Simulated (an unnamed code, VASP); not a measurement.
# PtSe2 in two plane-wave programs, part 2 of 2

Aim: how closely do two programs agree when they are given the same cell, functional and k mesh? The cell is taken from a series of runs on this material, whose earlier steps may have relaxed, scaled, displaced or heated it; both programs get it as it stands.

VASP 6.6.1 and the unnamed code.

So far: Starting point; VASP: zone-centre phonons, PBEsol.

### Step 3. The unnamed code: zone-centre phonons, PBEsol

Level of this step: the unnamed code beside VASP: Kohn-Sham DFT, plane waves, PBEsol (unnamed code).

The unnamed code runs on its PAW soft_1 files.

The same cell, functional and mesh now go to the unnamed code, which takes its cutoff from its data sets.

input.yaml reads:

```yaml
crystal:
  lattice:
    - [3.7002575371, 0.0, 0.0]
    - [-1.8501287686, 3.2045170277, 0.0]
    - [0.0, 0.0, 29.9272]
  atoms:
    - { symbol: Pt, position: [0.0, 0.0, 0.3341441899] }
    - { symbol: Se, position: [0.3333333333, 0.6666666667, 0.3774293408] }
    - { symbol: Se, position: [0.6666666667, 0.3333333333, 0.290859039] }
  symmetry: { detect: false }
  periodic: [true, true, false]
kpoints:
  mp_grid: { grid: [12, 12, 1] }
hamiltonian:
  xc: pbesol
  pseudopotentials: { kind: paw, paw: { folder: soft_1 }, xc_functional: pbe }
scf:
  occupations: { method: fixed }
output:
  eigenvalues: true
phonons:
  method: dfpt
```

On the command line:

```console
$ dft run input.yaml --threads 4 --pin off --max-ram 16384MiB --backend cpu --events-out ev --progress --plain --runs-dir out
```

Numbers of over 12 decimals in the logs are rounded to 6 here.

Output:

```text
Engine: dft, aarch64-unknown-linux-gnu
Pseudopotentials: kind: paw
Pseudopotential: Pt, paw, valence charge 18, recommended cutoff 420 eV (normal), soft_1/Pt.paw
Pseudopotential: Se, paw, valence charge 16, recommended cutoff 420 eV (normal), soft_1/Se.paw
Functional definition: PBEsol
  exchange = pbesol_x
  correlation = pbesol_c
Crystal: 3 atoms, lattice volume = 354.863 Å³
Basis set: ecut = 420 eV, 6965 PW (Γ), exchange–correlation on 50×50×432 points (8 copies of the dense FFT grid, shifted against one another)
Bands: 30, of which v1, the nominal top of the filled ones, is band 25 counted from 1 (24 counted from 0)
Symmetry: 1 space group operations
k-points: 74 of 144 (time reversal used)
Non-local potential: Pt, projectors of the file, l = 0: 3, l = 1: 2, l = 2: 2, l = 3: 1
Non-local potential: Se, projectors of the file, l = 0: 2, l = 1: 2, l = 2: 3, l = 3: 1
PAW form: soft (Blöchl's): semilocal exchange-correlation on the pseudo side does not see the compensation charge
PAW frozen core: Pt, regenerated for the run's functional, and the local potential with it (the file was generated under x = pbe(κ = 0.804, μ = 0.219515), c = pbe(β = 0.066725))
PAW frozen core: Se, regenerated for the run's functional, and the local potential with it (the file was generated under x = pbe(κ = 0.804, μ = 0.219515), c = pbe(β = 0.066725))
PAW one-centre angular grid: Pt, 590 points (default); XC on 64 Gauss nodes
PAW one-centre angular grid: Se, 590 points (default); XC on 64 Gauss nodes
Initial density: superposition of atomic densities (neutral atoms: chi_scale 0, normalization atom)
Initial wavefunctions: pseudopotential atomic-orbital guess
Functional: x = pbesol(κ = 0.804, μ = 0.123457), c = pbesol(β = 0.046)
SCF iter   1: F=—  HF=-23235.816322 eV  |F-HF|=—  |Δ(HF+E_count)|=         —  Δρ=3.41e-2  dr2=4.46e0  ethr=3.10e-3  ⟨swp⟩=6.6  Hψ=9403  notcnv=0  defer=216
preconditioner: auto → Resta (q_TF=auto, 1.968 Å⁻¹)  ε∞=1.9  [insulator: Δε(μ)=1.638 eV  Ē_g=9.497 eV  n_scr=24 (ndim 8)  ℏωp=9.2 eV  f_vac=0.788  ε∞_Penn≈1.9  vacuum switching on, ρ_ref=6.5e-3 e/Å³]
SCF iter   2: F=—  HF=-23235.547496 eV  |F-HF|=—  |Δ(HF+E_count)|=   2.69e-1  Δρ=2.09e-2  dr2=3.15e0  ethr=3.10e-3  ⟨swp⟩=4.4  Hψ=6178  notcnv=0  defer=222
SCF iter   3: F=—  HF=-23234.948498 eV  |F-HF|=—  |Δ(HF+E_count)|=   5.99e-1  Δρ=8.09e-3  dr2=9.31e-2  ethr=3.10e-3  ⟨swp⟩=3.0  Hψ=4460  notcnv=0  defer=222
SCF iter   4: F=—  HF=-23234.923032 eV  |F-HF|=—  |Δ(HF+E_count)|=   2.55e-2  Δρ=6.78e-4  dr2=7.35e-4  ethr=1.86e-4  ⟨swp⟩=3.1  Hψ=4290  notcnv=0  defer=222
SCF iter   5: F=—  HF=-23234.923005 eV  |F-HF|=—  |Δ(HF+E_count)|=   2.69e-5  Δρ=2.43e-4  dr2=6.93e-4  ethr=1.47e-6  ⟨swp⟩=3.9  Hψ=5435  notcnv=0  defer=222
SCF iter   6: F=—  HF=-23234.923364 eV  |F-HF|=—  |Δ(HF+E_count)|=   3.59e-4  Δρ=3.44e-4  dr2=4.59e-3  ethr=1.39e-6  ⟨swp⟩=3.4  Hψ=3768  notcnv=0  defer=222  recentre
SCF iter   7: F=—  HF=-23234.923012 eV  |F-HF|=—  |Δ(HF+E_count)|=   3.51e-4  Δρ=7.09e-5  dr2=1.56e-5  ethr=1.39e-6  ⟨swp⟩=3.0  Hψ=3628  notcnv=0  defer=222
SCF iter   8: F=—  HF=-23234.923024 eV  |F-HF|=—  |Δ(HF+E_count)|=   1.19e-5  Δρ=1.85e-5  dr2=2.05e-6  ethr=3.11e-8  ⟨swp⟩=3.6  Hψ=4067  notcnv=0  defer=222
SCF iter   9: F=—  HF=-23234.923124 eV  |F-HF|=—  |Δ(HF+E_count)|=   9.98e-5  Δρ=7.20e-6  dr2=2.66e-7  ethr=4.10e-9  ⟨swp⟩=3.2  Hψ=4273  notcnv=0  defer=221
SCF iter  10: F=—  HF=-23234.923124 eV  |F-HF|=—  |Δ(HF+E_count)|=   2.36e-8  Δρ=2.50e-6  dr2=2.21e-8  ethr=5.31e-10  ⟨swp⟩=3.4  Hψ=4689  notcnv=0  defer=221
SCF iter  11: F=—  HF=-23234.923124 eV  |F-HF|=—  |Δ(HF+E_count)|=   9.52e-9  Δρ=3.49e-7  dr2=9.08e-10  ethr=4.41e-11  ⟨swp⟩=3.1  Hψ=4614  notcnv=0  defer=221
SCF iter  12: F=—  HF=-23234.923124 eV  |F-HF|=—  |Δ(HF+E_count)|=  9.82e-10  Δρ=1.41e-7  dr2=1.36e-10  ethr=1.00e-12  ⟨swp⟩=28.6  Hψ=23547  notcnv=0
SCF iter  13: F=-23234.923124 eV  HF=-23234.923124 eV  |F-HF|=5.82e-11  |Δ(HF+E_count)|=  2.40e-10  Δρ=5.45e-8  dr2=1.76e-11  ethr=1.00e-12  ⟨swp⟩=8.9  Hψ=12217  notcnv=0
SCF 1 converged in 13 iterations: F = -23234.923124 eV  dr2 = 1.76e-11
  greatest PAW one-centre occupation: 1.000 electrons in one spin orbital (limit 2), on the Pt atom at site 0 (counted from 0), in its partial waves of l = 0
DFPT response loops at Γ: preconditioner auto → none (the input reference at scf.mixing.eps_inf says where Resta's filter doesn't serve); β = 0.50; Broyden in place of MSR1
SCF converged after 13 iterations
Free energy (F): -23234.923124 eV
Harris-Foulkes:  -23234.923124 eV  (|F-HF|=5.82e-11)
Internal energy: -23234.923124 eV  (E = F + TS)
E sigma→0 (E₀):  -23234.923124 eV
Fermi energy:    -5.730636 eV
--- Per-component energies (eV) ---
  E_band       = -1852.847901
  E_kinetic    = 817.372492
  E_local      = -124802.640089  (includes V_loc(G=0)·N_el)
  E_nonlocal   = -497.847363
  E_hartree    = 61890.628233
  E_xc         = -399.672580
  E_vxc        = -450.894433  (∫ρ·V_xc dr)
  E_paw        = -13519.152914  (= ΣΔE_a)
  E_vpaw       = -700.094861  (= ΣTr[D̂ρ^β])
  E_aug_tail   = 0.000399  (compensation charges beyond the density's cutoff)
  E_ewald      = 53274.084763
  E_core_change = 2.303935  (= ΣΔE_core)
  E_smearing   = -0.000000  (= −TS)
  E_closure    = -0.000000  (closes the sum)
  Σ components = -23234.923124   (vs F -23234.923124, Δ=0.00e0)
--- Band table (eV; the first three rows and the last of 74) ---
  k-point 0: bands = [... 21 lower, -6.9642, -6.3560, -5.7343, -5.7343, -2.6484, -2.6484, -1.0970 (-1.0970°), -0.4974, ... 1 higher]
  k-point 1: bands = [... 21 lower, -7.2285, -6.2168, -5.7766, -5.7306, -3.1812, -2.7714, -0.8288 (-0.8290°), -0.2980, ... 1 higher]
  k-point 2: bands = [... 21 lower, -7.7126, -5.9528, -5.8912, -5.8065, -4.0502, -2.9905, -0.2718 (-0.2725°), 0.0169, ... 1 higher]
  k-point 73: bands = [... 21 lower, -8.0812, -7.7278, -7.6284, -7.1718, -3.2355, -2.9131, -1.0000, 0.4011, ... 1 higher]
  ° read free of the cell's end (the report's vacuum.weakly_bound_levels)
--- Phonons (Γ-DFPT): 9 representative perturbations + reference, on 74 of 144 k-points (Σ response iterations 43) ---
  k mesh reduced under 1 symmetry operation, with k and −k counted as one. Each operation leaves every solved perturbation unchanged. A smaller set is not used because the run's symmetry group and k mesh have no further operation
  ASR residual: 1.919e-4 → 0.000e0 eV/Å²; symmetrization residual: 3.781e-5 eV/Å²
  ASR residual per site (eV/Å²): 1.92e-4 3.74e-5 4.48e-5
  Γ frequencies (cm⁻¹): 0.00 0.00 0.00 178.41 178.41 204.67 225.12 225.12 230.36
  non-analytic LO–TO correction: not included (Born effective charges unavailable; polar crystals: no LO–TO splitting at Γ)
```

Elapsed: 4.7 min, on 4 threads of Arm Neoverse V1, shared host; peak memory 2.5 GiB.

In the SCF lines HF is the Harris–Foulkes energy and dr2 the Hartree energy of the density residual, in eV; the loop may stop once dr2 is under the threshold and the program's other checks hold. Hψ counts applications of the Hamiltonian.

### Step 4. Side by side

Known differences besides the potentials themselves: fixed occupations in the unnamed code, narrow Gaussian smearing in VASP; the unnamed code cuts the interaction across the vacuum, VASP repeats the sheet without a dipole correction; the data sets hold 50 valence electrons in the unnamed code (on its PAW soft_1 files) and 22 in VASP; the cutoff is 420 eV in the unnamed code and 500 eV in VASP; the unnamed code makes its cores anew for this functional, VASP keeps those of its PBE data sets. Total energies have different zeros and are not compared.

Both answers:

| quantity | unnamed code | VASP | difference |
| --- | --- | --- | --- |
| optical mode 1 to 2 (cm⁻¹) | 178.4 | 178.8 | -0.22 % |
| optical mode 3 (cm⁻¹) | 204.7 | 205.3 | -0.30 % |
| optical mode 4 to 5 (cm⁻¹) | 225.1 | 226.1 | -0.42 % |
| optical mode 6 (cm⁻¹) | 230.4 | 231.1 | -0.34 % |

Modes are paired by rising frequency, not by their patterns, so a pair may set unlike modes beside each other; they are those without the splitting of longitudinal modes. Where the cell holds vacuum, a pressure given here is an average over it and none of the material.

### Step 5. What came out

| Quantity | Value |
| --- | --- |
| r.m.s. difference of the optical zone-centre modes, each program's sorted by frequency (zone-centre phonons, PBEsol) | 0.72 cm⁻¹ |

The r.m.s. difference of the optical zone-centre modes, each program's sorted by frequency is 0.72 cm⁻¹ (zone-centre phonons, PBEsol). The data sets hold unlike numbers of valence electrons (50 in the unnamed code and 22 in VASP), so part of the differences may come from the potentials. How closely two codes agree says nothing of how well the functional describes the real material.

[Lines on the potential files, build, host, timing and source positions are cut from VASP's logs without a mark.]

[Logs are printed without paths, hosts, clocks, repeated set-up lines and the standing remarks that a program may print on its own settings, such as how far it seeks lower states.]

[Hosts, paths, dates, database ids (printed as entryN), source tags and the programs' standing remarks are cut or masked in the printed files.]

[VASP runs that did not converge can be left out without a line of their own.]
